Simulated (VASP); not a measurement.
Given:

```
NiTe2
1.0
    3.86741     0.00000     0.00000
   -1.93371     3.34928     0.00000
    0.00000     0.00000     5.36185
Ni Te
1 2
Direct
  0.00000   0.00000   0.00000
  0.33333   0.66667   0.24192
  0.66667   0.33333   0.75808
```

All values below come from PBE GGA, VASP's PBE PAW potentials (set 64) (plane waves; VASP). Numerical set-up: 400 eV cut-off, 7×7×5 Γ-centred mesh, first-order Methfessel-Paxton smearing of 0.10 eV, potentials Ni Te.

Q: Give the force on each atom (eV/Å).

A: 
```
atom     Fx     Fy      Fz
----  -----  -----  ------
Ni1   0.000  0.000   0.000
Te2   0.000  0.000   0.170
Te3   0.000  0.000  -0.170
```

Q: Give the stress tensor in GPa (positive for a compressed cell).

A: 
```
1.26  0.00  0.00
0.00  1.26  0.00
0.00  0.00  0.49
```
The pressure is its mean diagonal, 1.01 GPa.

The structure comes from a computed database's NiTe2 entry (P-3m1); how it stands against other phases isn't given here. The cell was not relaxed at this level. The run is not spin-polarised, so no magnetic state was tried.
